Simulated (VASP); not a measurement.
OSZICAR of a VASP run on CaF₂ (fluorite):

File OSZICAR:
```
       N       E                     dE             d eps       ncg     rms          rms(c)
DAV:   1     0.222711254584E+03    0.22271E+03   -0.14081E+04   640   0.155E+03
DAV:   2    -0.112265381631E+02   -0.23394E+03   -0.22705E+03   816   0.395E+02
DAV:   3    -0.199573305893E+02   -0.87308E+01   -0.87236E+01   784   0.871E+01
DAV:   4    -0.202851562787E+02   -0.32783E+00   -0.32777E+00  1064   0.128E+01
DAV:   5    -0.202873879199E+02   -0.22316E-02   -0.22316E-02   736   0.115E+00    0.770E+00
DAV:   6    -0.190671848251E+02    0.12202E+01   -0.64564E+00   648   0.185E+01    0.307E+00
DAV:   7    -0.190265987365E+02    0.40586E-01   -0.18089E-01   808   0.408E+00    0.162E+00
DAV:   8    -0.190066322153E+02    0.19967E-01   -0.27157E-02   872   0.208E+00    0.177E-01
DAV:   9    -0.190070805435E+02   -0.44833E-03   -0.44903E-03   904   0.538E-01    0.116E-01
DAV:  10    -0.190072433531E+02   -0.16281E-03   -0.30488E-04   816   0.160E-01    0.325E-02
DAV:  11    -0.190072361552E+02    0.71979E-05   -0.54239E-05   752   0.804E-02    0.105E-02
DAV:  12    -0.190072357218E+02    0.43336E-06   -0.94456E-06  1000   0.300E-02    0.251E-03
DAV:  13    -0.190072357929E+02   -0.71073E-07   -0.81947E-07   752   0.833E-03
   1 F= -.19007236E+02 E0= -.19007236E+02  d E =-.179784E-13
```

**Question.** Which electronic solver shows in the log?

**Answer.** It is blocked Davidson (ALGO = Normal, or the opening steps of other solvers). The INCAR had ALGO = Normal.

**Question.** Can the final energy be trusted as converged?

**Answer.** The calculation finished and met its thresholds. It stopped with EDIFF = 1E-7, NELM = 100 (LDA (Ceperley-Alder, Perdew-Zunger), plane waves, VASP's LDA PAW potentials (set 64)).

The compound is CaF2 in the fluorite structure. It was relaxed first, which changed the volume by -7 %.
